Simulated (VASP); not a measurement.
VASP input:

**KPOINTS**
```
Automatic mesh
0
G
  12 12 12
0 0 0
```

**INCAR**
```
SYSTEM = HfC
PREC = Accurate
ENCUT = 600
EDIFF = 1E-7
NELM = 100
ALGO = Normal
LREAL = .FALSE.
LASPH = .TRUE.
ISMEAR = 1
SIGMA = 0.1
GGA = PE
LMAXMIX = 6
LWAVE = .FALSE.
LCHARG = .FALSE.
ISIF = 2
```

### POSCAR
```
HfC
1
    0.0000000000     2.3236476523     2.3236476523
    2.3236476523     0.0000000000     2.3236476523
    2.3236476523     2.3236476523     0.0000000000
Hf C
1 1
Direct
 -0.0430357847  -0.0430357847   0.0430357847
  0.5000000000   0.5000000000   0.5000000000
```

POTCAR, in this order: Hf_pv C (PBE.64 set). Program: vasp_std.

Write an equivalent input for the unnamed code.

One equivalent input (not run):
Unnamed-code input:
```yaml
crystal:
  lattice:
    - [0.0000000, 2.3236477, 2.3236477]
    - [2.3236477, 0.0000000, 2.3236477]
    - [2.3236477, 2.3236477, 0.0000000]
  atoms:
    - { symbol: Hf, position: [-0.0430358, -0.0430358, 0.0430358] }
    - { symbol: C, position: [0.5000000, 0.5000000, 0.5000000] }
kpoints:
  mp_grid: { grid: [12, 12, 12] }
hamiltonian:
  xc: pbe
  pseudopotentials: { kind: paw }
scf:
  occupations: { method: methfessel_paxton, width: 0.1 }
  max_iter: 100
output: { forces: true, stress: true, eigenvalues: true }
```
The two are equivalent in intent, not identical: each code has its own PAW files, so the cut-off isn't converted (ENCUT is set for VASP's; basis.ecutwfc is left out, and the unnamed code then takes the one that its files recommend); the unnamed code stops its SCF on the density residual and VASP on the energy change (EDIFF).

The compound is HfC in the rock salt structure. This cell was strained or had an atom moved on purpose.
